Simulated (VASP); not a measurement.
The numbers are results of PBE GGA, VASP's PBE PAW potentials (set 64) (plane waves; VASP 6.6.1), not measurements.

The input files of a VASP run:

INCAR:
```
# general
SYSTEM  = AlRu
PREC    = Accurate
ENCUT   = 300
LREAL   = .FALSE.
LASPH   = .TRUE.

# electronic loop
EDIFF   = 1E-6
NELM    = 100
ALGO    = Normal
LMAXMIX = 4

# smearing
ISMEAR  = 1
SIGMA   = 0.1

# functional
GGA     = PE

# ions
ISIF    = 2

# output
LWAVE   = .FALSE.
LCHARG  = .FALSE.

# other
LDIPOL  = .TRUE.
IDIPOL  = 3
DIPOL   = 0.5 0.5 0.5
```

### KPOINTS
```
Automatic
0
G
11 11 1
0 0 0
```

POSCAR:
```
AlRu
1.0
  3.0426240000   0.0000000000   0.0000000000
  0.0000000000   3.0426240000   0.0000000000
  0.0000000000   0.0000000000  13.4650020000
Al Ru
4 4
direct
  0.5000000000   0.5000000000   0.1114000000
  0.5000000000   0.5000000000   0.3334560000
  0.5000000000   0.5000000000   0.5555150000
  0.5000000000   0.5000000000   0.7775710000
  0.0000000000   0.0000000000   0.2224290000
  0.0000000000   0.0000000000   0.4444850000
  0.0000000000   0.0000000000   0.6665440000
  0.0000000000   0.0000000000   0.8886000000
```

POTCAR, in this order: Al Ru_pv (PBE.64 set). Program: vasp_std.

The resulting files:

File OSZICAR:
```
...
DAV:  12    -0.170703129392E+03    0.42363E+02   -0.17943E+01  2056   0.153E+01    0.983E+02
DAV:  13    -0.176812019649E+03   -0.61089E+01   -0.23755E+00  1984   0.362E+00    0.983E+02
DAV:  14    -0.160291852818E+03    0.16520E+02   -0.59304E+00  1984   0.858E+00    0.984E+02
DAV:  15    -0.168382459738E+03   -0.80906E+01   -0.17098E+00  2056   0.416E+00    0.987E+02
DAV:  16    -0.143576920608E+03    0.24806E+02   -0.96525E+00  1984   0.662E+00    0.979E+02
DAV:  17    -0.145669799462E+03   -0.20929E+01   -0.30998E+00  1944   0.906E+00    0.100E+03
DAV:  18    -0.715230831646E+03   -0.56956E+03   -0.14393E+03  2248   0.135E+02    0.128E+03
DAV:  19    -0.321157830327E+03    0.39407E+03   -0.20765E+02  2048   0.594E+01    0.120E+03
DAV:  20    -0.270829833030E+03    0.50328E+02   -0.30941E+01  2048   0.145E+01    0.119E+03
DAV:  21    -0.163532826256E+03    0.10730E+03   -0.18855E+02  2288   0.164E+01    0.126E+03
DAV:  22    -0.104367170707E+03    0.59166E+02   -0.23951E+02  2400   0.364E+01    0.122E+03
DAV:  23    -0.105042761956E+03   -0.67559E+00   -0.18798E+01  1920   0.119E+01    0.122E+03
DAV:  24    -0.105004301941E+03    0.38460E-01   -0.38611E+00  2024   0.557E+00    0.122E+03
DAV:  25    -0.100953203704E+03    0.40511E+01   -0.71685E-01  1936   0.361E+00    0.122E+03
DAV:  26    -0.104482770658E+03   -0.35296E+01   -0.58665E-01  2032   0.396E+00    0.122E+03
DAV:  27    -0.177522298466E+03   -0.73040E+02   -0.12359E+02  2192   0.408E+01    0.122E+03
DAV:  28    -0.145681425151E+03    0.31841E+02   -0.21655E+01  1992   0.164E+01    0.120E+03
DAV:  29    -0.148359618181E+03   -0.26782E+01   -0.28227E+02  2416   0.703E+01    0.101E+03
DAV:  30    -0.191695747823E+03   -0.43336E+02   -0.49163E+01  1968   0.243E+01    0.313E+02
DAV:  31    -0.265098634138E+03   -0.73403E+02   -0.47782E+03  2448   0.137E+02    0.146E+02
DAV:  32    -0.290275688182E+03   -0.25177E+02   -0.40252E+02  2144   0.753E+01    0.149E+02
DAV:  33    -0.317303631948E+03   -0.27028E+02   -0.21094E+01  2160   0.174E+01    0.125E+02
DAV:  34    -0.310321867193E+03    0.69818E+01   -0.24483E+00  2240   0.498E+00    0.127E+02
DAV:  35    -0.488690252250E+03   -0.17837E+03   -0.75810E+01  2104   0.308E+01    0.133E+02
DAV:  36    -0.367167922346E+03    0.12152E+03   -0.26044E+01  1960   0.249E+01    0.123E+02
DAV:  37    -0.217745256979E+03    0.14942E+03   -0.96183E+01  2096   0.257E+01    0.108E+02
DAV:  38    -0.264415497741E+03   -0.46670E+02   -0.18266E+01  1896   0.202E+01    0.189E+02
DAV:  39    -0.271057473727E+03   -0.66420E+01   -0.27823E+01  2000   0.137E+01    0.291E+02
DAV:  40    -0.279094786788E+03   -0.80373E+01   -0.65409E-01  2032   0.301E+00    0.296E+02
DAV:  41    -0.238553537986E+03    0.40541E+02   -0.50013E+00  1968   0.674E+00    0.271E+02
DAV:  42    -0.203170593801E+03    0.35383E+02   -0.14098E+01  1912   0.112E+01    0.228E+02
DAV:  43    -0.103909099509E+03    0.99261E+02   -0.24934E+02  2512   0.302E+01    0.201E+02
DAV:  44    -0.105114835138E+03   -0.12057E+01   -0.24617E+01  1952   0.132E+01    0.199E+02
DAV:  45    -0.926026060353E+02    0.12512E+02   -0.30022E+01  2112   0.136E+01    0.191E+02
DAV:  46    -0.998048593501E+02   -0.72023E+01   -0.61216E+00  2016   0.104E+01    0.176E+02
DAV:  47    -0.116075151775E+03   -0.16270E+02   -0.14697E+01  2144   0.141E+01    0.159E+02
DAV:  48    -0.101412951923E+03    0.14662E+02   -0.10431E+01  2000   0.972E+00    0.154E+02
DAV:  49    -0.973974436791E+02    0.40155E+01   -0.62387E+00  2088   0.120E+01    0.128E+02
DAV:  50    -0.992703742512E+02   -0.18729E+01   -0.14107E+00  2000   0.528E+00    0.102E+02
DAV:  51    -0.890620621662E+02    0.10208E+02   -0.49034E+02  2896   0.629E+01    0.691E+01
DAV:  52    -0.123151189053E+03   -0.34089E+02   -0.12642E+02  1944   0.372E+01    0.804E+01
DAV:  53    -0.131538210537E+03   -0.83870E+01   -0.23760E+01  2024   0.141E+01    0.356E+02
DAV:  54    -0.143768004597E+03   -0.12230E+02   -0.37441E+01  2152   0.571E+00    0.933E+02
DAV:  55    -0.172296217780E+03   -0.28528E+02   -0.23914E+01  2112   0.112E+01    0.100E+03
DAV:  56    -0.175895083186E+03   -0.35989E+01   -0.36068E+00  1944   0.822E+00    0.100E+03
DAV:  57    -0.133702844909E+03    0.42192E+02   -0.50655E+01  2104   0.269E+01    0.407E+02
DAV:  58    -0.144084006277E+03   -0.10381E+02   -0.92013E+01  2184   0.244E+01    0.836E+01
DAV:  59    -0.948660236990E+02    0.49218E+02   -0.21957E+02  2216   0.473E+01    0.480E+01
DAV:  60    -0.924763834065E+02    0.23896E+01   -0.29363E+01  1968   0.194E+01    0.449E+01
DAV:  61    -0.990644161772E+02   -0.65880E+01   -0.26108E+01  2104   0.144E+01    0.486E+01
DAV:  62    -0.100622956079E+03   -0.15585E+01   -0.31133E+00  2072   0.113E+01    0.481E+01
DAV:  63    -0.988810324368E+02    0.17419E+01   -0.63572E+00  2272   0.674E+00    0.488E+01
DAV:  64    -0.990321205589E+02   -0.15109E+00   -0.20594E-01  2168   0.184E+00    0.496E+01
DAV:  65    -0.973007332478E+02    0.17314E+01   -0.18766E-01  2104   0.172E+00    0.503E+01
DAV:  66    -0.100724527384E+03   -0.34238E+01   -0.40518E+01  2152   0.210E+01    0.582E+01
DAV:  67    -0.103112012420E+03   -0.23875E+01   -0.43109E+00  2040   0.619E+00    0.595E+01
DAV:  68    -0.101432764551E+03    0.16792E+01   -0.21291E-01  1952   0.236E+00    0.584E+01
DAV:  69    -0.998369960004E+02    0.15958E+01   -0.66763E+00  1984   0.848E+00    0.571E+01
DAV:  70    -0.929862044907E+02    0.68508E+01   -0.28787E+00  1992   0.609E+00    0.549E+01
DAV:  71    -0.134304814722E+03   -0.41319E+02   -0.56801E+01  1976   0.205E+01    0.494E+01
DAV:  72    -0.139200867992E+03   -0.48961E+01   -0.14844E+01  2016   0.139E+01    0.468E+01
DAV:  73    -0.937568485904E+02    0.45444E+02   -0.18750E+01  1936   0.166E+01    0.408E+01
DAV:  74    -0.683739326478E+02    0.25383E+02   -0.64953E+01  2008   0.201E+01    0.327E+01
DAV:  75    -0.591800719649E+02    0.91939E+01   -0.40815E+01  2080   0.167E+01    0.213E+01
DAV:  76    -0.619642852676E+02   -0.27842E+01   -0.14733E+01  2032   0.135E+01    0.217E+01
DAV:  77    -0.616572921200E+02    0.30699E+00   -0.11206E+01  2000   0.145E+01    0.181E+01
DAV:  78    -0.608630308767E+02    0.79426E+00   -0.39596E+00  2024   0.108E+01    0.181E+01
DAV:  79    -0.601036637026E+02    0.75937E+00   -0.86679E-01  2032   0.450E+00    0.181E+01
DAV:  80    -0.599305268803E+02    0.17314E+00   -0.19351E-01  2104   0.213E+00    0.180E+01
DAV:  81    -0.607454551975E+02   -0.81493E+00   -0.85992E+00  2032   0.111E+01    0.210E+01
DAV:  82    -0.611197059365E+02   -0.37425E+00   -0.32066E+00  2072   0.515E+00    0.210E+01
DAV:  83    -0.605546172886E+02    0.56509E+00   -0.13810E+00  2064   0.368E+00    0.194E+01
DAV:  84    -0.590755084743E+02    0.14791E+01   -0.26600E+00  2064   0.507E+00    0.183E+01
DAV:  85    -0.569258740858E+02    0.21496E+01   -0.25042E+00  1928   0.621E+00    0.148E+01
DAV:  86    -0.566828071431E+02    0.24307E+00   -0.16970E+00  1936   0.585E+00    0.144E+01
DAV:  87    -0.563681363873E+02    0.31467E+00   -0.23138E-01  2008   0.281E+00    0.147E+01
DAV:  88    -0.564042831568E+02   -0.36147E-01   -0.72654E-02  2128   0.119E+00    0.146E+01
DAV:  89    -0.558506008214E+02    0.55368E+00   -0.83725E-01  1968   0.341E+00    0.143E+01
DAV:  90    -0.557516640495E+02    0.98937E-01   -0.49281E-02  1928   0.103E+00    0.146E+01
DAV:  91    -0.556732700655E+02    0.78394E-01   -0.36580E+00  2040   0.624E+00    0.159E+01
DAV:  92    -0.557749802016E+02   -0.10171E+00   -0.10608E-01  1936   0.144E+00    0.153E+01
DAV:  93    -0.557920418804E+02   -0.17062E-01   -0.10017E+00  2000   0.472E+00    0.138E+01
DAV:  94    -0.557481367852E+02    0.43905E-01   -0.36110E-01  2064   0.247E+00    0.138E+01
DAV:  95    -0.557436682604E+02    0.44685E-02   -0.27018E-02  1984   0.912E-01    0.131E+01
DAV:  96    -0.556540049429E+02    0.89663E-01   -0.14507E-01  1960   0.131E+00    0.125E+01
DAV:  97    -0.555282974040E+02    0.12571E+00   -0.21835E-02  2080   0.842E-01    0.124E+01
DAV:  98    -0.555047477207E+02    0.23550E-01   -0.75137E-03  2088   0.396E-01    0.124E+01
DAV:  99    -0.554937050013E+02    0.11043E-01   -0.22528E-01  2016   0.163E+00    0.125E+01
DAV: 100    -0.552964458762E+02    0.19726E+00   -0.80375E-02  1888   0.139E+00
   1 F= -.55296446E+02 E0= -.55296096E+02  d E =-.104899E-02
```

**OUTCAR**
```
------------------------ aborting loop EDIFF was not reached (unconverged)  ----------------------------
  FORCE on cell =-STRESS in cart. coord.  units (eV):
  Direction    XX          YY          ZZ          XY          YZ          ZX
  --------------------------------------------------------------------------------------
  Total       -6.9878489     -6.9878489     -8.5228984      0.0000000      0.0000000     -0.0000000
  in kB      -89.8154593    -89.8154593   -109.5455897      0.0000000      0.0000000     -0.0000000
  external PRESSURE =     -96.3921694 kB  Pullay stress =       0.0000000 kB
  volume of cell :      124.65
      direct lattice vectors                 reciprocal lattice vectors
     3.042624000  0.000000000  0.000000000     0.328663680  0.000000000  0.000000000
     0.000000000  3.042624000  0.000000000     0.000000000  0.328663680  0.000000000
     0.000000000  0.000000000 13.465002000     0.000000000  0.000000000  0.074266606
 POSITION                                       TOTAL-FORCE (eV/Angst)
 -----------------------------------------------------------------------------------
      1.52131      1.52131      1.50000         0.000000      0.000000      0.826947
      1.52131      1.52131      4.48999         0.000000      0.000000     -0.564030
      1.52131      1.52131      7.48001         0.000000      0.000000      0.095995
      1.52131      1.52131     10.47000         0.000000      0.000000     -0.214664
      0.00000      0.00000      2.99501         0.000000      0.000000     -1.233946
      0.00000      0.00000      5.98499         0.000000     -0.000000     -0.230958
      0.00000      0.00000      8.97502         0.000000     -0.000000      0.221889
      0.00000      0.00000     11.96500        -0.000000      0.000000      1.098768
 -----------------------------------------------------------------------------------
    total drift:                                0.000000      0.000000      0.956871
  FREE ENERGIE OF THE ION-ELECTRON SYSTEM (eV)
  ---------------------------------------------------
  free  energy   TOTEN  =       -55.2964458762 eV

  energy  without entropy=      -55.2953968822  energy(sigma->0) =      -55.29609621
```
(Selected blocks of OUTCAR.)

**stdout**
```
...
DAV:  99    -0.554937050013E+02    0.11043E-01   -0.22528E-01  2016   0.163E+00    0.125E+01
DAV: 100    -0.552964458762E+02    0.19726E+00   -0.80375E-02  1888   0.139E+00

 -----------------------------------------------------------------------------
|                                                                             |
|           W    W    AA    RRRRR   N    N  II  N    N   GGGG   !!!           |
|           W    W   A  A   R    R  NN   N  II  NN   N  G    G  !!!           |
|           W    W  A    A  R    R  N N  N  II  N N  N  G       !!!           |
|           W WW W  AAAAAA  RRRRR   N  N N  II  N  N N  G  GGG   !            |
|           WW  WW  A    A  R   R   N   NN  II  N   NN  G    G                |
|           W    W  A    A  R    R  N    N  II  N    N   GGGG   !!!           |
|                                                                             |
|     The minimum charge density times volume of the cell along the axis      |
|     of the dipole correction is larger 1E-1, which could mean that your     |
|     workfunction is not accurate as there is no field free region in        |
|     your cell. Please consider either increasing the size of your cell      |
|     along the dipole correction (vacuum dimension) or perhaps               |
|     increasing the precision of your calculation.                           |
|                                                                             |
 -----------------------------------------------------------------------------

 -----------------------------------------------------------------------------
|                                                                             |
|           W    W    AA    RRRRR   N    N  II  N    N   GGGG   !!!           |
|           W    W   A  A   R    R  NN   N  II  NN   N  G    G  !!!           |
|           W    W  A    A  R    R  N N  N  II  N N  N  G       !!!           |
|           W WW W  AAAAAA  RRRRR   N  N N  II  N  N N  G  GGG   !            |
|           WW  WW  A    A  R   R   N   NN  II  N   NN  G    G                |
|           W    W  A    A  R    R  N    N  II  N    N   GGGG   !!!           |
|                                                                             |
|     The electronic self-consistency was not achieved in the given           |
|     number of steps (NELM). The forces and other quantities evaluated       |
|     might not be reliable so examine the results carefully. If you find     |
|     spurious results, we suggest increasing NELM, if you were close to      |
|     convergence or switching to a different ALGO or adjusting the           |
|     density mixing parameters otherwise.                                    |
|                                                                             |
 -----------------------------------------------------------------------------

   1 F= -.55296446E+02 E0= -.55296096E+02  d E =-.104899E-02
```

Convergence was not reached.

At this cut-off the stress carries a Pulay error, which pulls relaxed volumes low. The vacuum is only 3 Å wide, which leaves no field-free region for the dipole correction. Values per volume refer to the whole cell, and the energy, forces and stress come from an unconverged density.

The cell is a sheet with vacuum, built from a generated structure.
